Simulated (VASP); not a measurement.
Method: LDA (Ceperley-Alder, Perdew-Zunger), VASP's LDA PAW potentials (set 64) (plane waves; VASP).

The input files of a VASP run:

### INCAR
```
SYSTEM = HfRh
PREC = Accurate
EDIFF = 1E-6   # SCF stop (eV)
IBRION = 2   # conjugate gradients
LWAVE = .False.
LREAL = .False.
LASPH = .True.
ENCUT = 400   # plane-wave cut-off (eV)
SIGMA = 0.1   # width (eV)
LMAXMIX = 6   # l cut-off of mixed one-centre charges
EDIFFG = -0.01   # ionic stop
NELM = 100
ISMEAR = 1   # Methfessel-Paxton
LCHARG = .False.
ALGO = Normal   # blocked Davidson
NSW = 60   # most ionic steps
ISIF = 3
```

**POSCAR**
```
HfRh
1
    3.2490500000     0.0000000000     0.0000000000
    0.0000000000     3.2490500000     0.0000000000
    0.0000000000     0.0000000000     3.2490500000
Hf Rh
1 1
Direct
  0.0000000000   0.0000000000   0.0000000000
  0.5000000000   0.5000000000   0.5000000000
```

KPOINTS:
```
kpoints
0
Gamma
 10 10 10
0 0 0
```

POTCAR, in this order: Hf_pv Rh_pv (LDA.64 set). Program: vasp_std.

What VASP printed:

OSZICAR:
```
       N       E                     dE             d eps       ncg     rms          rms(c)
DAV:   1     0.147400857560E+03    0.14740E+03   -0.13448E+04  1808   0.131E+03
DAV:   2    -0.193117577583E+02   -0.16671E+03   -0.16524E+03  2256   0.382E+02
DAV:   3    -0.219437935885E+02   -0.26320E+01   -0.26225E+01  2160   0.492E+01
DAV:   4    -0.219634316515E+02   -0.19638E-01   -0.19626E-01  2256   0.444E+00
DAV:   5    -0.219636582813E+02   -0.22663E-03   -0.22661E-03  2144   0.421E-01    0.565E+01
DAV:   6    -0.212279234253E+02    0.73573E+00   -0.10499E+00  2000   0.925E+00    0.328E+01
DAV:   7    -0.211012117141E+02    0.12671E+00   -0.15358E+00  2088   0.678E+00    0.623E+00
DAV:   8    -0.210460929605E+02    0.55119E-01   -0.51859E-01  2200   0.430E+00    0.184E+00
DAV:   9    -0.210323230447E+02    0.13770E-01   -0.82990E-02  1976   0.275E+00    0.116E+00
DAV:  10    -0.210320596675E+02    0.26338E-03   -0.16660E-03  1992   0.289E-01    0.163E-01
DAV:  11    -0.210320641998E+02   -0.45322E-05   -0.12939E-04  2120   0.764E-02    0.163E-01
DAV:  12    -0.210320605615E+02    0.36383E-05   -0.12853E-05  2048   0.279E-02    0.156E-02
DAV:  13    -0.210320605359E+02    0.25634E-07   -0.39826E-07  1056   0.543E-03
   1 F= -.21032061E+02 E0= -.21032196E+02  d E =-.210321E+02
       N       E                     dE             d eps       ncg     rms          rms(c)
DAV:   1    -0.315690457656E+02   -0.10537E+02   -0.17287E+02  1792   0.140E+02    0.551E+01
DAV:   2    -0.282665600326E+02    0.33025E+01   -0.22187E+02  1840   0.101E+02    0.324E+01
DAV:   3    -0.213156372891E+02    0.69509E+01   -0.27566E+01  1920   0.441E+01    0.123E+01
DAV:   4    -0.210001806931E+02    0.31546E+00   -0.14081E+00  2088   0.761E+00    0.509E+00
DAV:   5    -0.208894370282E+02    0.11074E+00   -0.18735E-01  2056   0.339E+00    0.346E+00
DAV:   6    -0.208651189012E+02    0.24318E-01   -0.83410E-02  1952   0.257E+00    0.146E+00
DAV:   7    -0.208638530193E+02    0.12659E-02   -0.16378E-02  2192   0.778E-01    0.405E-01
DAV:   8    -0.208638847010E+02   -0.31682E-04   -0.30676E-04  1912   0.150E-01    0.202E-01
DAV:   9    -0.208638795913E+02    0.51097E-05   -0.34141E-04  2120   0.126E-01    0.649E-02
DAV:  10    -0.208638673992E+02    0.12192E-04   -0.87461E-05  2080   0.614E-02    0.204E-02
DAV:  11    -0.208638674237E+02   -0.24575E-07   -0.84687E-07  1000   0.759E-03
   2 F= -.20863867E+02 E0= -.20864215E+02  d E =0.168193E+00
       N       E                     dE             d eps       ncg     rms          rms(c)
DAV:   1    -0.258136082987E+02   -0.49497E+01   -0.82168E+01  1792   0.103E+02    0.290E+01
DAV:   2    -0.245468660784E+02    0.12667E+01   -0.79306E+01  2144   0.611E+01    0.254E+01
DAV:   3    -0.213168876727E+02    0.32300E+01   -0.40037E+01  2032   0.329E+01    0.816E+00
DAV:   4    -0.210894163992E+02    0.22747E+00   -0.13867E+00  1888   0.961E+00    0.334E+00
DAV:   5    -0.210795577247E+02    0.98587E-02   -0.40450E-02  2200   0.133E+00    0.139E+00
DAV:   6    -0.210777502515E+02    0.18075E-02   -0.93260E-03  1960   0.615E-01    0.209E-01
DAV:   7    -0.210778583564E+02   -0.10810E-03   -0.50762E-04  2176   0.152E-01    0.105E-01
DAV:   8    -0.210778468819E+02    0.11475E-04   -0.29190E-04  2008   0.792E-02    0.670E-02
DAV:   9    -0.210778348385E+02    0.12043E-04   -0.53978E-05  1936   0.376E-02    0.168E-02
DAV:  10    -0.210778348577E+02   -0.19208E-07   -0.98879E-07  1104   0.725E-03
   3 F= -.21077835E+02 E0= -.21078527E+02  d E =-.457743E-01
       N       E                     dE             d eps       ncg     rms          rms(c)
DAV:   1    -0.210789138782E+02   -0.10790E-02   -0.16896E-02  1792   0.141E+00    0.459E-01
DAV:   2    -0.210788667033E+02    0.47175E-04   -0.22620E-02  2056   0.100E+00    0.389E-01
DAV:   3    -0.210779183284E+02    0.94837E-03   -0.65540E-03  2064   0.507E-01    0.417E-02
DAV:   4    -0.210778975743E+02    0.20754E-04   -0.16786E-04  1912   0.108E-01    0.266E-02
DAV:   5    -0.210778975513E+02    0.23075E-07   -0.33357E-06  2088   0.126E-02
   4 F= -.21077898E+02 E0= -.21078608E+02  d E =-.458370E-01
```

OUTCAR:
```
------------------------ aborting loop because EDIFF is reached ----------------------------------------
  FORCE on cell =-STRESS in cart. coord.  units (eV):
  Direction    XX          YY          ZZ          XY          YZ          ZX
  --------------------------------------------------------------------------------------
  Total       -0.0181652     -0.0181652     -0.0181652     -0.0000000     -0.0000000      0.0000000
  in kB       -0.8888899     -0.8888899     -0.8888899     -0.0000000     -0.0000000      0.0000000
  external PRESSURE =      -0.8888899 kB  Pullay stress =       0.0000000 kB
  volume of cell :       32.74
      direct lattice vectors                 reciprocal lattice vectors
     3.199147101  0.000000000 -0.000000000     0.312583313  0.000000000  0.000000000
     0.000000000  3.199147101  0.000000000    -0.000000000  0.312583313 -0.000000000
     0.000000000  0.000000000  3.199147101     0.000000000  0.000000000  0.312583313
  FREE ENERGIE OF THE ION-ELECTRON SYSTEM (eV)
  ---------------------------------------------------
  free  energy   TOTEN  =       -21.0778975513 eV

  energy  without entropy=      -21.0800278526  energy(sigma->0) =      -21.07860765

 reached required accuracy - stopping structural energy minimisation
```
(Selected blocks of OUTCAR.)

CONTCAR:
```
HfRh
   1.00000000000000
     3.1991471005610737    0.0000000000000000   -0.0000000000000000
     0.0000000000000000    3.1991471005610737    0.0000000000000000
     0.0000000000000000    0.0000000000000000    3.1991471005610737
  Hf              Rh
     1     1
Direct
     0.0000000000000000    0.0000000000000000    0.0000000000000000
     0.5000000000000000    0.5000000000000000    0.5000000000000000
```

Energy and stress use the plane-wave basis of the starting cell.

The structure comes from a computed database's HfRh entry (Pm-3m); how it stands against other phases isn't given here. This run relaxes it. Symmetry was kept, so distortions that lower it aren't found. The electron count is odd and the run is not spin-polarised, which forces a metal.
